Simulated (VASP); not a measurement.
Level of theory: PBE GGA with D3 dispersion (zero damping), VASP's PBE PAW potentials (set 64) (plane waves; VASP).

Input for VASP

POSCAR:
```
PbI2
1
    2.2998887379    -3.9835243087     0.0000000000
    2.2998887379     3.9835243087    -0.0000000000
    0.0000000000    -0.0000000000     7.0359048883
Pb I
1 2
Direct
  0.0000000000   0.0000000000   0.0000000000
  0.3333330000   0.6666670000   0.2685786433
  0.6666670000   0.3333330000   0.7314213567
```

INCAR:
```
# general
SYSTEM =PbI2
PREC   =Accurate
ENCUT  =520   # plane-wave cut-off (eV)
LREAL  =.FALSE.   # projection in real space or not
LASPH  =.TRUE.   # aspherical one-centre terms

# electronic loop
EDIFF  =1E-6   # SCF stop (eV)
NELM   =100   # most electronic steps
ALGO   =Normal   # blocked Davidson
LMAXMIX=4   # l cut-off of mixed one-centre charges

# smearing
ISMEAR =0   # Gaussian
SIGMA  =0.05

# functional
GGA    =PE
IVDW   =11   # D3, zero damping

# ions
IBRION =2   # conjugate gradients
NSW    =60
ISIF   =3   # ions, shape and volume
EDIFFG =-0.02   # ionic stop

# output
LWAVE  =.FALSE.
LCHARG =.FALSE.
```

### KPOINTS
```
Automatic mesh
0
Gamma
5 5 3
0 0 0
```

POTCAR, in this order: Pb_d I (PBE.64 set). Program: vasp_std.

The resulting files:

File OSZICAR:
```
       N       E                     dE             d eps       ncg     rms          rms(c)
DAV:   1     0.240070319435E+03    0.24007E+03   -0.12051E+04   432   0.138E+03
DAV:   2     0.165887570398E+02   -0.22348E+03   -0.21687E+03   502   0.333E+02
DAV:   3    -0.781266134337E+01   -0.24401E+02   -0.23680E+02   552   0.114E+02
DAV:   4    -0.876446385430E+01   -0.95180E+00   -0.95023E+00   594   0.260E+01
DAV:   5    -0.878514636831E+01   -0.20683E-01   -0.20681E-01   514   0.353E+00    0.341E+00
DAV:   6    -0.858206029560E+01    0.20309E+00   -0.52995E-01   540   0.510E+00    0.232E+00
DAV:   7    -0.857722485166E+01    0.48354E-02   -0.19251E-01   512   0.226E+00    0.113E+00
DAV:   8    -0.858006387300E+01   -0.28390E-02   -0.24744E-02   442   0.150E+00    0.222E-01
DAV:   9    -0.858010030150E+01   -0.36429E-04   -0.36214E-03   472   0.487E-01    0.972E-02
DAV:  10    -0.858024914608E+01   -0.14884E-03   -0.45330E-04   448   0.172E-01    0.318E-02
DAV:  11    -0.858027367423E+01   -0.24528E-04   -0.61419E-05   504   0.481E-02    0.144E-02
DAV:  12    -0.858027412577E+01   -0.45154E-06   -0.12139E-05   512   0.205E-02    0.431E-03
DAV:  13    -0.858027420085E+01   -0.75078E-07   -0.10178E-06   338   0.635E-03
   1 F= -.92282434E+01 E0= -.92282434E+01  d E =-.922824E+01
       N       E                     dE             d eps       ncg     rms          rms(c)
DAV:   1    -0.858041756944E+01   -0.14344E-03   -0.54885E-02   540   0.307E+00    0.211E-01
DAV:   2    -0.857920601666E+01    0.12116E-02   -0.27988E-03   556   0.716E-01    0.859E-02
DAV:   3    -0.857894415665E+01    0.26186E-03   -0.90751E-04   554   0.384E-01    0.273E-02
DAV:   4    -0.857894301428E+01    0.11424E-05   -0.21641E-05   538   0.383E-02    0.225E-02
DAV:   5    -0.857894379492E+01   -0.78064E-06   -0.80843E-06   542   0.291E-02
   2 F= -.92284995E+01 E0= -.92284995E+01  d E =-.256125E-03
       N       E                     dE             d eps       ncg     rms          rms(c)
DAV:   1    -0.857856703315E+01    0.37598E-03   -0.80385E-03   540   0.118E+00    0.804E-02
DAV:   2    -0.857838907253E+01    0.17796E-03   -0.40514E-04   556   0.274E-01    0.321E-02
DAV:   3    -0.857835128870E+01    0.37784E-04   -0.13321E-04   558   0.147E-01    0.107E-02
DAV:   4    -0.857835171318E+01   -0.42448E-06   -0.30987E-06   456   0.146E-02
   3 F= -.92285169E+01 E0= -.92285169E+01  d E =-.273533E-03
```

**OUTCAR**
```
------------------------ aborting loop because EDIFF is reached ----------------------------------------
 Edisp (eV)   -0.65017
  FORCE on cell =-STRESS in cart. coord.  units (eV):
  Direction    XX          YY          ZZ          XY          YZ          ZX
  --------------------------------------------------------------------------------------
  Total       0.04593     0.04593     0.00060     0.00000    -0.00000    -0.00000
  in kB       0.57288     0.57288     0.00745     0.00000    -0.00000    -0.00000
  external pressure =        0.38 kB  Pullay stress =        0.00 kB
  volume of cell :      128.46
      direct lattice vectors                 reciprocal lattice vectors
     2.298095455 -3.980418251 -0.000000000     0.217571467 -0.125614940  0.000000000
     2.298095455  3.980418251 -0.000000000     0.217571467  0.125614940  0.000000000
    -0.000000000  0.000000000  7.021770309     0.000000000  0.000000000  0.142414228
  FREE ENERGIE OF THE ION-ELECTRON SYSTEM (eV)
  ---------------------------------------------------
  free  energy   TOTEN  =        -9.2285169043 eV

  energy  without entropy=       -9.2285169043  energy(sigma->0) =       -9.22851690

 reached required accuracy - stopping structural energy minimisation
```
(Selected blocks of OUTCAR.)

File CONTCAR:
```
PbI2
   1.00000000000000
     2.2980954549981969   -3.9804182512206761   -0.0000000000000000
     2.2980954549981969    3.9804182512206761   -0.0000000000000000
    -0.0000000000000000    0.0000000000000000    7.0217703086297707
  Pb              I
     1     2
Direct
     0.0000000000000000    0.0000000000000000    0.0000000000000000
     0.3333330000000032    0.6666669999999968    0.2681109627685442
     0.6666669999999968    0.3333330000000032    0.7318890372314558
```

The compound is PbI2 in the 1T layered structure. This run relaxes it. Symmetry was kept, so distortions that lower it aren't found. The start is the result of an earlier pass.
